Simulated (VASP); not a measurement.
# AgF (P-6m2) in VASP: a series of runs

AgF is run at these levels: PBE; tasks: single point, relaxation of cell and atoms.

Program: VASP 6.6.1. These are calculated values, not measurements. Logs are shortened: lines on timing, memory, paths and dates and some standing lists are left out, and cuts for length are marked.

**1. The cell of the first run**

Symmetry: P-6m2, No. 187, hexagonal system. The conventional cell has a = 3.246 Å, b = 3.246 Å, c = 3.332 Å, α = 90.00°, β = 90.00°, γ = 120.00°. Ag (site symmetry -6m2) has 6 F at 2.51 Å and 8 Ag at 3.25 to 3.33 Å within 3.4 Å. Within 3.4 Å of F (site symmetry -6m2) lie 6 Ag at 2.51 Å and 8 F at 3.25 to 3.33 Å.

**2. Single point, PBE**

INCAR reads:

```
SYSTEM = AgF
PREC = Accurate ; ENCUT = 600
EDIFF = 1E-6 ; ISMEAR = 0
SIGMA = 0.2 ; LREAL = .False.
LASPH = .True. ; NELM = 120
ALGO = Normal ; ISIF = 2
LWAVE = .False. ; LCHARG = .True.
GGA = PE ; LELF = .True.
LVHAR = .True. ; NBANDS = 26
GGA_COMPAT = .False.
```

KPOINTS reads:

```
Automatic mesh
0
Gamma
  6 6 4
  0 0 0
```

POSCAR reads:

```
AgF
1.0
   -3.2462254675      0.0000000000      0.0000000000
    0.0000000000      0.0000000000     -3.3316412974
    0.0000000001     -5.6226274425      0.0000000000
Ag F
2 2
Direct
    1.0000000000      0.0000000000      0.6666666667
    0.5000000000      0.0000000000      0.1666666667
    0.5000000000      0.5000000000      0.8333333333
    0.0000000000      0.5000000000      0.3333333333
```

Potentials or basis: VASP PAW PBE potentials, release 64 (Ag, F).

The run is started by

```sh
$ cat potpaw_PBE.64/Ag/POTCAR potpaw_PBE.64/F/POTCAR > POTCAR
$ mpirun -np 1 vasp_std > vasp.out
```

OUTCAR:

```text
SYSTEM = AgF
   PREC = Accurate
   ENCUT = 600
   EDIFF = 1E-6
   ISMEAR = 0
   LREAL = .False.
   LASPH = .True.
   NELM = 120
   ISIF = 2
   GGA = PE

 ion  position               nearest neighbor table
   1  0.000  0.000  0.667-   3 2.51   3 2.51   3 2.51   3 2.51   4 2.51   4 2.51   2 3.25   2 3.25
                             2 3.25   2 3.25
   2  0.500  0.000  0.167-   4 2.51   4 2.51   4 2.51   4 2.51   3 2.51   3 2.51   1 3.25   1 3.25
                             1 3.25   1 3.25
   3  0.500  0.500  0.833-   1 2.51   1 2.51   1 2.51   1 2.51   2 2.51   2 2.51
   4  0.000  0.500  0.333-   2 2.51   2 2.51   2 2.51   2 2.51   1 2.51   1 2.51

  LATTYP: Found a simple orthorhombic cell.
 ALAT       =     3.2462254675
 B/A-ratio  =     1.0263123528
 C/A-ratio  =     1.7320508076

  Lattice vectors:

 A1 = (  -3.2462254675,   0.0000000000,   0.0000000000)
 A2 = (   0.0000000000,   0.0000000000,  -3.3316412974)
 A3 = (   0.0000000001,  -5.6226274425,   0.0000000000)

Analysis of symmetry for initial positions (statically):
=====================================================================
 Subroutine PRICEL returns following result:

  LATTYP: Found a hexagonal cell.
 ALAT       =     3.2462254675
 C/A-ratio  =     1.0263123529

  Lattice vectors:

 A1 = (  -1.6231127337,  -2.8113137212,   0.0000000000)
 A2 = (  -1.6231127338,   2.8113137212,   0.0000000000)
 A3 = (   0.0000000000,   0.0000000000,  -3.3316412974)

   2 primitive cells build up your supercell.

 Routine SETGRP: Setting up the symmetry group for a
 simple orthorhombic supercell.

 Subroutine GETGRP returns: Found  4 space group operations
 (whereof  4 operations were pure point group operations)
 out of a pool of  8 trial point group operations.

The static configuration has the point symmetry C_2v.

Analysis of symmetry for dynamics (positions and initial velocities):
=====================================================================
 Subroutine PRICEL returns following result:

  LATTYP: Found a hexagonal cell.
 ALAT       =     3.2462254675
 C/A-ratio  =     1.0263123529

  Lattice vectors:

 A1 = (  -1.6231127337,  -2.8113137212,   0.0000000000)
 A2 = (  -1.6231127338,   2.8113137212,   0.0000000000)
 A3 = (   0.0000000000,   0.0000000000,  -3.3316412974)

   2 primitive cells build up your supercell.

 Routine SETGRP: Setting up the symmetry group for a
 simple orthorhombic supercell.

 Subroutine GETGRP returns: Found  4 space group operations
 (whereof  4 operations were pure point group operations)
 out of a pool of  8 trial point group operations.

The dynamic configuration has the point symmetry C_2v.

 Subroutine INISYM returns: Found  4 space group operations
 (whereof  4 operations are pure point group operations),
 and found     2 'primitive' translations

----------------------------------------------------------------------------------------

                                     Primitive cell

  volume of cell :      30.4051

  direct lattice vectors                    reciprocal lattice vectors
    -1.623112734 -2.811313721  0.000000000    -0.308050075 -0.177852794  0.000000000
    -1.623112734  2.811313721  0.000000000    -0.308050075  0.177852794  0.000000000
     0.000000000  0.000000000 -3.331641297     0.000000000  0.000000000 -0.300152361

  length of vectors
     3.246225467  3.246225468  3.331641297     0.355705588  0.355705588  0.300152361

  position of ions in fractional coordinates (direct lattice)
     0.666666667  0.333333333  0.000000000
     0.333333333  0.666666667  0.500000000

  ion indices of the primitive-cell ions
   primitive index   ion index
                 1           1
                 2           4

----------------------------------------------------------------------------------------

 KPOINTS: Automatic mesh

Automatic generation of k-mesh.
 Grid dimensions read from file:
 generate k-points for:    6    6    4

 Generating k-lattice:

  Cartesian coordinates                     Fractional coordinates (reciprocal lattice)
    -0.051341679 -0.000000000  0.000000000     0.166666667  0.000000000  0.000000000
     0.000000000  0.000000000 -0.050025393     0.000000000  0.166666667  0.000000000
     0.000000000 -0.044463198  0.000000000     0.000000000  0.000000000  0.250000000

  Length of vectors
     0.051341679  0.050025393  0.044463198

  Shift w.r.t. Gamma in fractional coordinates (k-lattice)
     0.000000000  0.000000000  0.000000000

 Subroutine IBZKPT returns following result:
 ===========================================

 Found     48 irreducible k-points:

 Following reciprocal coordinates:
            Coordinates               Weight
  0.000000  0.000000  0.000000      1.000000
  0.166667  0.000000  0.000000      2.000000
  0.333333  0.000000 -0.000000      2.000000
  0.500000  0.000000  0.000000      1.000000
  0.000000  0.166667  0.000000      2.000000
  0.166667  0.166667  0.000000      4.000000
[... 16 lines left out ...]
  0.333333  0.166667  0.250000      8.000000
  0.500000  0.166667  0.250000      4.000000
 [... further k-points ...]
   k-points           NKPTS =     48   k-points in BZ     NKDIM =     48   number of bands    NBANDS=     26
   number of dos      NEDOS =    301   number of ions     NIONS =      4
   total plane-waves  NPLWV =  37632
   dimension x,y,z NGX =    28 NGY =   28 NGZ =   48
   dimension x,y,z NGXF=    56 NGYF=   56 NGZF=   96
   ions per type =               2   2
   NGX,Y,Z   is equivalent  to a cutoff of  14.34, 13.97, 14.19 a.u.
   NGXF,Y,Z  is equivalent  to a cutoff of  28.68, 27.94, 28.38 a.u.
 SYSTEM =  AgF
   PREC   = accura    normal or accurate (medium, high low for compatibility)
   ISTART =      0    job   : 0-new  1-cont  2-samecut
   ICHARG =      2    charge: 1-file 2-atom 10-const
   ISPIN  =      1    spin polarized calculation?
   LNONCOLLINEAR =      F non collinear calculations
   LSORBIT =      F    spin-orbit coupling
   LASPH  =      T    aspherical Exc in radial PAW
   ENCUT  =  600.0 eV  44.10 Ry    6.64 a.u.   6.48  6.65 11.23*2*pi/ulx,y,z
   NELM   =    120;   NELMIN=  2; NELMDL= -5     # of ELM steps
   EDIFF  = 0.1E-05   stopping-criterion for ELM
   LREAL  =      F    real-space projection
   EDIFFG = 0.1E-04   stopping-criterion for IOM
   NSW    =      0    number of steps for IOM
   IBRION =     -1    ionic relax: 0-MD 1-quasi-New 2-CG
   NFREE  =      0    steps in history (QN), initial steepest desc. (CG)
   ISIF   =      2    stress and relaxation
   ISYM   =      2    0-nonsym 1-usesym 2-fastsym
   POTIM  = 0.5000    time-step for ionic-motion
   TEBEG  =    0.0;   TEEND  =   0.0 temperature during run
   PSTRESS=    0.0 pullay stress
   NELECT =      36.0000    total number of electrons
   NUPDOWN=      -1.0000    fix difference up-down
   EMIN   =  10.00;   EMAX   =-10.00  energy-range for DOS
   EFERMI =   0.00;   METHOD = LEGACY
   ISMEAR =     0;   SIGMA  =   0.20  broadening in eV -4-tet -1-fermi 0-gaus
   EFERMI_NEDOS =   21; number of points for ismear=-14 and -15
   IALGO  =     38    algorithm
   IMIX   =      4    mixing-type and parameters
     AMIX     =   0.40;   BMIX     =  1.00
     AMIX_MAG =   1.60;   BMIX_MAG =  1.00
  volume/ion in A,a.u.               =      15.20       102.59
  Fermi-wavevector in a.u.,A,eV,Ry     =   1.374623  2.597661 25.709409  1.889588
  Thomas-Fermi vector in A             =   2.500033
   LORBIT       =      0    0 simple, 1 ext, 2 COOP (PROOUT), +10 PAW based schemes
   GGA     = PE    functional components
   LHFCALC =     F    Hartree Fock is set to
   AEXX    =    0.0000 exact exchange contribution
   IVDW    =     0    specifies the selected vdW correction
   LEPSILON=     F    determine dielectric tensor
   LRPA    =     F    only Hartree local field effects (RPA)
 non-spin polarized calculation
 Gauss-broadening in eV      SIGMA  =   0.20
  energy-cutoff  :      600.00
  volume of cell :       60.81
 maximum number of plane-waves:      2063
 NGX is ok and might be reduce to    28
   NGX = 13   NGY = 13   NGZ = 23

 number of electron      36.0000029 magnetization

 Free energy of the ion-electron system (eV)
  ---------------------------------------------------
  ext. energy  EPLUGINS =         0.00000000
  ---------------------------------------------------
  free energy    TOTEN  =       -12.82607566 eV

  energy without entropy =      -12.82039846  energy(sigma->0) =      -12.82323706

 E-fermi :   2.9132     XC(G=0): -10.5528

 val. band max:        2.7350378348   @ k =   0.3333   0.5000  -0.0000
 cond. band min:       3.1186552811   @ k =   0.0000   0.0000   0.2500
 fundamental gap:      0.3836174463
 Fermi energy:         2.9131699501

 k-point     1 :       0.0000    0.0000    0.0000
  band No.  band energies     occupation
      1     -18.9140      2.00000
      2     -18.7329      2.00000
      3      -1.8996      2.00000
      4      -1.0334      2.00000
      5      -0.4843      2.00000
      6      -0.4843      2.00000
[... 18 lines left out ...]
     25      17.8078      0.00000
     26      18.1769      0.00000

 k-point     2 :       0.1667    0.0000    0.0000
  band No.  band energies     occupation
      1     -18.8796      2.00000
      2     -18.7227      2.00000
      3      -1.7355      2.00000
      4      -1.0304      2.00000
      5      -0.8570      2.00000
      6      -0.5316      2.00000
[... 18 lines left out ...]
     25      17.3150      0.00000
     26      18.6052      0.00000

 k-point     3 :       0.3333    0.0000   -0.0000
  band No.  band energies     occupation
      1     -18.8015      2.00000
      2     -18.7108      2.00000
      3      -1.4956      2.00000
      4      -1.4152      2.00000
      5      -1.0336      2.00000
      6      -0.8870      2.00000
[... 18 lines left out ...]
     25      17.4842      0.00000
     26      19.1022      0.00000

 k-point     4 :       0.5000    0.0000    0.0000
  band No.  band energies     occupation
      1     -18.7334      2.00000
      2     -18.7334      2.00000
      3      -1.6142      2.00000
      4      -1.6142      2.00000
      5      -0.9957      2.00000
      6      -0.9957      2.00000
[... 18 lines left out ...]
     25      18.4484      0.00000
     26      18.4484      0.00000

 k-point     5 :       0.0000    0.1667    0.0000
  band No.  band energies     occupation
      1     -18.8856      2.00000
      2     -18.7209      2.00000
      3      -1.8487      2.00000
      4      -1.1861      2.00000
      5      -1.0813      2.00000
      6      -0.4264      2.00000
[... 18 lines left out ...]
     25      17.3832      0.00000
     26      19.3592      0.00000

 k-point     6 :       0.1667    0.1667    0.0000
  band No.  band energies     occupation
      1     -18.8543      2.00000
      2     -18.7115      2.00000
      3      -1.6672      2.00000
      4      -1.1723      2.00000
      5      -1.1212      2.00000
      6      -0.7128      2.00000
[... 427 lines left out ...]
 k-point    21 :       0.0000    0.1667    0.2500
  band No.  band energies     occupation
      1     -18.8617      2.00000
      2     -18.7453      2.00000
      3      -1.6984      2.00000
      4      -1.1733      2.00000
      5      -1.0516      2.00000
      6      -0.6484      2.00000
[... 18 lines left out ...]
     25      17.2389      0.00000
     26      18.1707      0.00000

 k-point    22 :       0.1667    0.1667    0.2500
  band No.  band energies     occupation
      1     -18.8336      2.00000
      2     -18.7326      2.00000
      3      -1.5596      2.00000
      4      -1.2052      2.00000
      5      -1.1508      2.00000
      6      -0.8518      2.00000
[... 18 lines left out ...]
     25      15.9674      0.00000
     26      18.2093      0.00000

 k-point    23 :       0.3333    0.1667    0.2500
  band No.  band energies     occupation
      1     -18.7711      2.00000
      2     -18.7126      2.00000
      3      -1.5555      2.00000
      4      -1.5211      2.00000
      5      -1.1645      2.00000
      6      -1.0270      2.00000
[... 18 lines left out ...]
     25      16.5872      0.00000
     26      17.1977      0.00000

 k-point    24 :       0.5000    0.1667    0.2500
  band No.  band energies     occupation
      1     -18.7210      2.00000
      2     -18.7210      2.00000
      3      -1.7108      2.00000
      4      -1.7108      2.00000
      5      -1.1066      2.00000
      6      -1.1066      2.00000
[... 18 lines left out ...]
     25      16.3498      0.00000
     26      16.3498      0.00000

 [... further k-points ...]

------------------------ aborting loop because EDIFF is reached ----------------------------------------

  FORCE on cell =-STRESS in cart. coord.  units (eV):
  Direction    XX          YY          ZZ          XY          YZ          ZX
  --------------------------------------------------------------------------------------
  -------------------------------------------------------------------------------------
  Total       -0.1443634     -0.1461344     -0.1716978      0.0000000      0.0000000      0.0000000
  in kB       -3.8035709     -3.8502308     -4.5237544      0.0000000      0.0000000      0.0000000
  external PRESSURE =      -4.0591853 kB  Pullay stress =       0.0000000 kB

 VOLUME and BASIS-vectors are now :
 -----------------------------------------------------------------------------
  energy-cutoff  :      600.00
  volume of cell :       60.81
      direct lattice vectors                 reciprocal lattice vectors
    -3.246225467  0.000000000  0.000000000    -0.308050075 -0.000000000  0.000000000
     0.000000000  0.000000000 -3.331641297     0.000000000  0.000000000 -0.300152361
     0.000000000 -5.622627442  0.000000000     0.000000000 -0.177852794  0.000000000

 POSITION                                       TOTAL-FORCE (eV/Angst)
 -----------------------------------------------------------------------------------
      0.00000     -3.74842      0.00000         0.000000     -0.000055      0.000000
     -1.62311     -0.93710      0.00000         0.000000     -0.000055      0.000000
     -1.62311     -4.68552     -1.66582        -0.000000      0.000055      0.000000
      0.00000     -1.87421     -1.66582        -0.000000      0.000055     -0.000000
 -----------------------------------------------------------------------------------
    total drift:                               -0.000000      0.000025     -0.000000

  FREE ENERGIE OF THE ION-ELECTRON SYSTEM (eV)
  ---------------------------------------------------
  free  energy   TOTEN  =       -12.8260756646 eV

  energy  without entropy=      -12.8203984624  energy(sigma->0) =      -12.82323706
```

Run time: 76 s. Hardware: 1 thread of Intel Xeon 8481C, shared host; peak memory 0.23 GiB.

What came out:

```
Free energy            : -12.8261 eV
Pressure               : -0.4 GPa
Band gap on the k mesh : zero (bands 18 and 19 overlap by 0.29 eV)
```

Levels at points of the mesh, in eV from the Fermi level:
| k point | band 16 | band 17 | band 18 | band 19 | band 20 | band 21 |
| --- | --- | --- | --- | --- | --- | --- |
| (0.00, 0.00, 0.00) | -1.10 | -0.95 | -0.49 | -0.47 | 4.83 | 5.95 |
| (0.50, 0.00, 0.00) | -1.02 | -0.35 | -0.35 | 4.34 | 4.34 | 8.36 |
| (0.00, 0.50, 0.00) | -0.82 | -0.82 | -0.30 | 4.09 | 5.41 | 5.66 |
| (0.50, 0.50, 0.00) | -0.82 | -0.25 | -0.25 | 5.56 | 5.56 | 9.14 |
| (0.00, 0.00, 0.50) | -1.06 | -0.78 | -0.78 | 1.48 | 1.48 | 11.02 |
| (0.50, 0.00, 0.50) | -0.95 | -0.49 | -0.49 | 4.83 | 4.83 | 5.95 |
| (0.00, 0.50, 0.50) | -1.18 | -0.53 | -0.53 | 4.44 | 4.44 | 7.36 |
| (0.50, 0.50, 0.50) | -0.89 | -0.30 | -0.30 | 5.66 | 5.66 | 8.07 |

Caveat: semilocal functionals underestimate gaps, and a narrow one can read as zero.

(Part 1 of 2 ends here.)

The gap in the log of VASP goes by the Fermi energy; the results here count the filled bands.